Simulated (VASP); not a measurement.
Level of theory: PBEsol GGA, VASP's PBE PAW potentials (set 64) (plane waves; VASP 6.6.1).

VASP input:

KPOINTS:
```
Automatic mesh
0
Gamma
5 5 5
0 0 0
```

### INCAR
```
# general
SYSTEM =PbTiO3
PREC   =Accurate
ENCUT  =520
LREAL  =.FALSE.
LASPH  =.TRUE.

# electronic loop
EDIFF  =1E-6
NELM   =100
ALGO   =Normal
LMAXMIX=4

# smearing
ISMEAR =0
SIGMA  =0.05

# functional
GGA    =PS

# ions
IBRION =2
NSW    =60
ISIF   =3
EDIFFG =-0.02

# output
LWAVE  =.FALSE.
LCHARG =.FALSE.
```

### POSCAR
```
PbTiO3
1
    3.9226409776    -0.0000000000    -0.0000000000
   -0.0000000000     3.9226409776     0.0000000000
    0.0000000000    -0.0000000000     3.9226409776
Ti Pb O
1 1 3
Direct
  0.5000000000   0.5000000000   0.5000000000
  0.0000000000   0.0000000000   0.0000000000
  0.5000000000   0.0000000000   0.5000000000
  0.0000000000   0.5000000000   0.5000000000
  0.5000000000   0.5000000000   0.0000000000
```

POTCAR, in this order: Ti_sv Pb_d O (PBE.64 set). Program: vasp_std.

Q: Predict the energy per atom (σ→0).

A: 
The energy per atom (σ→0) comes out as -7.948 eV/atom.

OSZICAR:
```
...
DAV:   9    -0.397506404114E+02   -0.36405E-02   -0.21591E-01   710   0.380E+00    0.100E+00
DAV:  10    -0.397424281391E+02    0.82123E-02   -0.11798E-01   664   0.335E+00    0.288E-01
DAV:  11    -0.397416787522E+02    0.74939E-03   -0.12632E-02   798   0.836E-01    0.846E-02
DAV:  12    -0.397417025760E+02   -0.23824E-04   -0.18067E-03   768   0.445E-01    0.887E-02
DAV:  13    -0.397415921465E+02    0.11043E-03   -0.79080E-04   682   0.251E-01    0.944E-03
DAV:  14    -0.397415924113E+02   -0.26474E-06   -0.42594E-05   770   0.765E-02    0.101E-02
DAV:  15    -0.397415925743E+02   -0.16299E-06   -0.69957E-06   684   0.236E-02
   1 F= -.39741593E+02 E0= -.39741593E+02  d E =-.397416E+02
```

The compound is PbTiO3 in the cubic perovskite structure, the ideal cubic form; the compound distorts at low or room temperature. It was relaxed first. The start is the result of an earlier pass.
